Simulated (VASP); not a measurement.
Data:

```
CELL_PARAMETERS angstrom
      0.00000     2.41566     2.45244
      2.45244     0.00000     2.45244
      2.45244     2.41566     0.00000
ATOMIC_POSITIONS crystal
  Y  0.00000 0.00000 0.00000
  N  0.50000 0.50000 0.50000
```

The numbers are results of PBE GGA, VASP's PBE PAW potentials (set 64) (plane waves; VASP 6.6.1), not measurements. Settings: 600 eV cut-off, 8×8×8 Γ-centred mesh, Gaussian smearing of 0.050 eV, potentials Y_sv N.

Task: Give the stress tensor in GPa (positive for a compressed cell).

Result: 
```
1.16  0.00  0.00
0.00  5.06  0.00
0.00  0.00  1.16
```
The pressure is its mean diagonal, 2.46 GPa.

The compound is YN in the rock salt structure. This cell was strained or had an atom moved on purpose.
